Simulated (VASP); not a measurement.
# NaSeO3 (Pm-3m) in VASP: notebook

NaSeO3 is run at these levels: PBEsol; tasks: single point.

Everything below comes from runs of VASP 6.6.1. Logs are shortened: lines on timing, memory, paths and dates and some standing lists are left out, and cuts for length are marked.

**1. The cell of the first run**

The structure is cubic, space group Pm-3m (No. 221). The conventional cell has a = 3.784 Å, b = 3.784 Å, c = 3.784 Å, α = 90.00°, β = 90.00°, γ = 90.00°. Within 3.5 Å of Na (site symmetry m-3m) lie 12 O at 2.68 Å and 8 Se at 3.28 Å. Se (site symmetry m-3m) has 6 O at 1.89 Å within 2.5 Å. Within 2.5 Å of O (site symmetry 4/mmm) lie 2 Se at 1.89 Å.

**2. Single point, PBEsol**

The input, INCAR:

```
ALGO = Normal ; EDIFF = 1E-6
ENCUT = 520 ; GGA = PS
ISIF = 2 ; ISMEAR = -1
LASPH = True ; LCHARG = False
LREAL = False ; LWAVE = False
NBANDS = 24 ; NELM = 80
PREC = Accurate ; SIGMA = 0.05
```

The input, KPOINTS:

```
k-points
0
Gamma
  6 6 6
```

The input, POSCAR:

```
NaSeO3
1.0
    3.7836174865      0.0000000000      0.0000000000
    0.0000000000      3.7836174865      0.0000000000
    0.0000000000      0.0000000000      3.7836174865
Na Se O
1 1 3
Direct
    0.0000000000      0.0000000000      0.0000000000
    0.5000000000      0.5000000000      0.5000000000
    0.5000000000      0.5000000000      0.0000000000
    0.0000000000      0.5000000000      0.5000000000
    0.5000000000      0.0000000000      0.5000000000
```

Potentials or basis: VASP PAW PBE potentials, release 64 (Na_pv, Se, O).

Started as:

```
$ cat potpaw_PBE.64/Na_pv/POTCAR potpaw_PBE.64/Se/POTCAR potpaw_PBE.64/O/POTCAR > POTCAR
$ mpirun -np 1 vasp_std > vasp.out
```

OUTCAR:

```text
EDIFF = 1E-6
   ENCUT = 520
   GGA = PS
   ISIF = 2
   ISMEAR = -1
   LASPH = True
   LREAL = False
   NELM = 80
   PREC = Accurate

 ion  position               nearest neighbor table
   1  0.000  0.000  0.000-
   2  0.500  0.500  0.500-   3 1.89   4 1.89   5 1.89   3 1.89   5 1.89   4 1.89
   3  0.500  0.500  0.000-   2 1.89   2 1.89
   4  0.000  0.500  0.500-   2 1.89   2 1.89
   5  0.500  0.000  0.500-   2 1.89   2 1.89

  LATTYP: Found a simple cubic cell.
 ALAT       =     3.7836174865

  Lattice vectors:

 A1 = (   3.7836174865,   0.0000000000,   0.0000000000)
 A2 = (   0.0000000000,   3.7836174865,   0.0000000000)
 A3 = (   0.0000000000,   0.0000000000,   3.7836174865)

Analysis of symmetry for initial positions (statically):
=====================================================================
 Subroutine PRICEL returns:
 Original cell was already a primitive cell.

 Routine SETGRP: Setting up the symmetry group for a
 simple cubic supercell.

 Subroutine GETGRP returns: Found 48 space group operations
 (whereof 48 operations were pure point group operations)
 out of a pool of 48 trial point group operations.

The static configuration has the point symmetry O_h .

Analysis of symmetry for dynamics (positions and initial velocities):
=====================================================================
 Subroutine PRICEL returns:
 Original cell was already a primitive cell.

 Routine SETGRP: Setting up the symmetry group for a
 simple cubic supercell.

 Subroutine GETGRP returns: Found 48 space group operations
 (whereof 48 operations were pure point group operations)
 out of a pool of 48 trial point group operations.

The dynamic configuration has the point symmetry O_h .

 Subroutine INISYM returns: Found 48 space group operations
 (whereof 48 operations are pure point group operations),
 and found     1 'primitive' translations

----------------------------------------------------------------------------------------

                                     Primitive cell

  volume of cell :      54.1654

  direct lattice vectors                    reciprocal lattice vectors
     3.783617486  0.000000000  0.000000000     0.264297330  0.000000000  0.000000000
[... 83 lines left out ...]
   LSORBIT =      F    spin-orbit coupling
   LASPH  =      T    aspherical Exc in radial PAW
   ENCUT  =  520.0 eV  38.22 Ry    6.18 a.u.   7.04  7.04  7.04*2*pi/ulx,y,z
   NELM   =     80;   NELMIN=  2; NELMDL= -5     # of ELM steps
   EDIFF  = 0.1E-05   stopping-criterion for ELM
   LREAL  =      F    real-space projection
   EDIFFG = 0.1E-04   stopping-criterion for IOM
   NSW    =      0    number of steps for IOM
   IBRION =     -1    ionic relax: 0-MD 1-quasi-New 2-CG
   NFREE  =      0    steps in history (QN), initial steepest desc. (CG)
   ISIF   =      2    stress and relaxation
   ISYM   =      2    0-nonsym 1-usesym 2-fastsym
   POTIM  = 0.5000    time-step for ionic-motion
   TEBEG  =    0.0;   TEEND  =   0.0 temperature during run
   PSTRESS=    0.0 pullay stress
   NELECT =      31.0000    total number of electrons
   NUPDOWN=      -1.0000    fix difference up-down
   EMIN   =  10.00;   EMAX   =-10.00  energy-range for DOS
   EFERMI =   0.00;   METHOD = LEGACY
   ISMEAR =    -1;   SIGMA  =   0.05  broadening in eV -4-tet -1-fermi 0-gaus
   EFERMI_NEDOS =   21; number of points for ismear=-14 and -15
   IALGO  =     38    algorithm
   IMIX   =      4    mixing-type and parameters
     AMIX     =   0.40;   BMIX     =  1.00
     AMIX_MAG =   1.60;   BMIX_MAG =  1.00
  volume/ion in A,a.u.               =      10.83        73.11
  Fermi-wavevector in a.u.,A,eV,Ry     =   1.359215  2.568544 25.136294  1.847466
  Thomas-Fermi vector in A             =   2.485982
   LORBIT       =      0    0 simple, 1 ext, 2 COOP (PROOUT), +10 PAW based schemes
   GGA     = PS    functional components
   LHFCALC =     F    Hartree Fock is set to
   AEXX    =    0.0000 exact exchange contribution
   IVDW    =     0    specifies the selected vdW correction
   LEPSILON=     F    determine dielectric tensor
   LRPA    =     F    only Hartree local field effects (RPA)
 non-spin polarized calculation
  energy-cutoff  :      520.00
  volume of cell :       54.17
 maximum number of plane-waves:      1478
   NGX = 15   NGY = 15   NGZ = 15

 number of electron      30.9999962 magnetization

 Free energy of the ion-electron system (eV)
  ---------------------------------------------------
  ext. energy  EPLUGINS =         0.00000000
  ---------------------------------------------------
  free energy    TOTEN  =       -25.03524126 eV

  energy without entropy =      -25.02219363  energy(sigma->0) =      -25.02871745

 E-fermi :   3.4035     XC(G=0): -10.8865

 val. band max:        3.3669682251   @ k =   0.3333   0.3333   0.0000
 cond. band min:       3.5147545259   @ k =   0.3333   0.3333   0.3333
 fundamental gap:      0.1477863008
 Fermi energy:         3.4035032887

 k-point     1 :       0.0000    0.0000    0.0000
  band No.  band energies     occupation
      1     -18.0857      2.00000
      2     -18.0147      2.00000
      3     -18.0147      2.00000
      4     -18.0147      2.00000
      5     -13.3999      2.00000
      6     -13.3999      2.00000
[... 529 lines left out ...]
     23      16.4975      0.00000
     24      19.1435      0.00000

------------------------ aborting loop because EDIFF is reached ----------------------------------------

  FORCE on cell =-STRESS in cart. coord.  units (eV):
  Direction    XX          YY          ZZ          XY          YZ          ZX
  --------------------------------------------------------------------------------------
  -------------------------------------------------------------------------------------
  Total        0.1748493      0.1748493      0.1748493     -0.0000000      0.0000000     -0.0000000
  in kB        5.1719311      5.1719311      5.1719311     -0.0000000      0.0000000     -0.0000000
  external PRESSURE =       5.1719311 kB  Pullay stress =       0.0000000 kB

 VOLUME and BASIS-vectors are now :
 -----------------------------------------------------------------------------
  energy-cutoff  :      520.00
  volume of cell :       54.17
      direct lattice vectors                 reciprocal lattice vectors
     3.783617486  0.000000000  0.000000000     0.264297330  0.000000000  0.000000000
     0.000000000  3.783617486  0.000000000     0.000000000  0.264297330  0.000000000
     0.000000000  0.000000000  3.783617486     0.000000000  0.000000000  0.264297330

 POSITION                                       TOTAL-FORCE (eV/Angst)
 -----------------------------------------------------------------------------------
      0.00000      0.00000      0.00000         0.000000      0.000000      0.000000
      1.89181      1.89181      1.89181         0.000000      0.000000      0.000000
      1.89181      1.89181      0.00000         0.000000      0.000000      0.000000
      0.00000      1.89181      1.89181         0.000000      0.000000      0.000000
      1.89181      0.00000      1.89181         0.000000      0.000000      0.000000
 -----------------------------------------------------------------------------------
    total drift:                                0.000000      0.000000      0.000000

  FREE ENERGIE OF THE ION-ELECTRON SYSTEM (eV)
  ---------------------------------------------------
  free  energy   TOTEN  =       -25.0352412628 eV

  energy  without entropy=      -25.0221936334  energy(sigma->0) =      -25.02871745
```

It took 40 s on 1 thread of AMD EPYC 7R43 (Zen 3), shared host; peak memory 0.14 GiB.

What came out:

```yaml
Free_energy: -25.0352 eV
Pressure: 0.5 GPa
Band_gap_on_the_k_mesh: zero (an odd number of electrons rules out a gap without spin polarisation)
```

Caveat: the PAW data sets were made with another functional, which shifts forces and pressure a little; an odd number of electrons without spin polarisation forces a metal; a magnetic or distorted state may lie lower.

**3. Single point, PBEsol**

The input, INCAR:

```
SYSTEM = NaSeO3
  ALGO = Normal
  EDIFF = 1E-6
  ENCUT = 520
  GGA = PS
  ISIF = 2
  ISMEAR = -1
  LASPH = .True.
  LCHARG = .False.
  LREAL = .False.
  LWAVE = .False.
  NBANDS = 24
  NELM = 80
  PREC = Accurate
  SIGMA = 0.05
```

The input, KPOINTS:

```
k-points
0
Gamma
  7 7 7
  0 0 0
```

Changes to POSCAR since step 2:

```diff
@@ -2,5 +2,5 @@
 1.0
-    3.7836174865      0.0000000000      0.0000000000
-    0.0000000000      3.7836174865      0.0000000000
-    0.0000000000      0.0000000000      3.7836174865
+    3.7831824872      0.0000000000      0.0000000000
+    0.0000000000      3.7831824872      0.0000000000
+    0.0000000000      0.0000000000      3.7831824872
 Na Se O
```

Potentials or basis: VASP PAW PBE potentials, release 64 (Na_pv, Se, O).

Started as:

```
$ cat potpaw_PBE.64/Na_pv/POTCAR potpaw_PBE.64/Se/POTCAR potpaw_PBE.64/O/POTCAR > POTCAR
$ mpirun -np 1 vasp_std > vasp.out
```

OUTCAR:

```text
SYSTEM = NaSeO3
   EDIFF = 1E-6
   ENCUT = 520
   GGA = PS
   ISIF = 2
   ISMEAR = -1
   LASPH = .True.
   LREAL = .False.
   NELM = 80
   PREC = Accurate

 ion  position               nearest neighbor table
   1  0.000  0.000  0.000-
   2  0.500  0.500  0.500-   3 1.89   4 1.89   5 1.89   3 1.89   5 1.89   4 1.89
   3  0.500  0.500  0.000-   2 1.89   2 1.89
   4  0.000  0.500  0.500-   2 1.89   2 1.89
   5  0.500  0.000  0.500-   2 1.89   2 1.89

  LATTYP: Found a simple cubic cell.
 ALAT       =     3.7831824872

  Lattice vectors:

 A1 = (   3.7831824872,   0.0000000000,   0.0000000000)
 A2 = (   0.0000000000,   3.7831824872,   0.0000000000)
 A3 = (   0.0000000000,   0.0000000000,   3.7831824872)

Analysis of symmetry for initial positions (statically):
=====================================================================
 Subroutine PRICEL returns:
 Original cell was already a primitive cell.

 Routine SETGRP: Setting up the symmetry group for a
 simple cubic supercell.

 Subroutine GETGRP returns: Found 48 space group operations
[... 164 lines left out ...]

 E-fermi :   3.5294     XC(G=0): -10.8874

 val. band max:        3.4739640770   @ k =   0.4286   0.1429   0.1429
 cond. band min:       3.9061585820   @ k =   0.4286   0.2857   0.1429
 fundamental gap:      0.4321945050
 Fermi energy:         3.5294246308

 k-point     1 :       0.0000    0.0000    0.0000
  band No.  band energies     occupation
      1     -18.0800      2.00000
      2     -18.0137      2.00000
      3     -18.0137      2.00000
      4     -18.0137      2.00000
      5     -13.3825      2.00000
      6     -13.3825      2.00000
[... 529 lines left out ...]
     23      16.3849      0.00000
     24      18.9783      0.00000

------------------------ aborting loop because EDIFF is reached ----------------------------------------

  FORCE on cell =-STRESS in cart. coord.  units (eV):
  Direction    XX          YY          ZZ          XY          YZ          ZX
  --------------------------------------------------------------------------------------
  -------------------------------------------------------------------------------------
  Total        0.1342848      0.1342848      0.1342848     -0.0000000     -0.0000000      0.0000000
  in kB        3.9734308      3.9734308      3.9734308     -0.0000000     -0.0000000      0.0000000
  external PRESSURE =       3.9734308 kB  Pullay stress =       0.0000000 kB

 VOLUME and BASIS-vectors are now :
 -----------------------------------------------------------------------------
  energy-cutoff  :      520.00
  volume of cell :       54.15
      direct lattice vectors                 reciprocal lattice vectors
     3.783182487  0.000000000  0.000000000     0.264327720  0.000000000  0.000000000
     0.000000000  3.783182487  0.000000000     0.000000000  0.264327720  0.000000000
     0.000000000  0.000000000  3.783182487     0.000000000  0.000000000  0.264327720

 POSITION                                       TOTAL-FORCE (eV/Angst)
 -----------------------------------------------------------------------------------
      0.00000      0.00000      0.00000         0.000000      0.000000      0.000000
      1.89159      1.89159      1.89159         0.000000      0.000000      0.000000
      1.89159      1.89159      0.00000         0.000000      0.000000      0.000000
      0.00000      1.89159      1.89159         0.000000      0.000000      0.000000
      1.89159      0.00000      1.89159         0.000000      0.000000      0.000000
 -----------------------------------------------------------------------------------
    total drift:                                0.000000      0.000000      0.000000

  FREE ENERGIE OF THE ION-ELECTRON SYSTEM (eV)
  ---------------------------------------------------
  free  energy   TOTEN  =       -25.0292487880 eV

  energy  without entropy=      -25.0233472995  energy(sigma->0) =      -25.02629804
```

Run time: 39 s. Hardware: 1 thread of AMD EPYC 7R43 (Zen 3), shared host; peak memory 0.13 GiB.

What came out:

```
Free energy            : -25.0292 eV
Pressure               : 0.4 GPa
Band gap on the k mesh : zero (an odd number of electrons rules out a gap without spin polarisation)
```

Caveat: the PAW data sets were made with another functional, which shifts forces and pressure a little; an odd number of electrons without spin polarisation forces a metal; a magnetic or distorted state may lie lower.
